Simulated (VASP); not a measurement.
Consider the following.

```yaml
crystal:
  lattice:
    - [0.00000, 2.15964, 2.15964]
    - [2.15964, 0.00000, 2.15964]
    - [2.15964, 2.15964, 0.00000]
  atoms:
    - { symbol: Be, position: [0.25000, 0.25000, 0.25000] }
    - { symbol: Be, position: [0.75000, 0.75000, 0.75000] }
    - { symbol: C, position: [0.00000, 0.00000, 0.00000] }
```

Level of theory: PBE GGA with D3 dispersion (Becke-Johnson damping), VASP's PBE PAW potentials (set 64) (plane waves; VASP 6.6.1). Settings: 520 eV cut-off, 9×9×9 Γ-centred mesh, Gaussian smearing of 0.050 eV, potentials Be C.

Q: Give the stress tensor in GPa (positive for a compressed cell).

A: 
```
-5.94   0.00   0.00
 0.00  -5.94   0.00
 0.00   0.00  -5.94
```
The pressure is its mean diagonal, -5.94 GPa.

The compound is Be2C in the antifluorite structure. This cell is one point of a volume scan, at 1.03 of the reference volume.
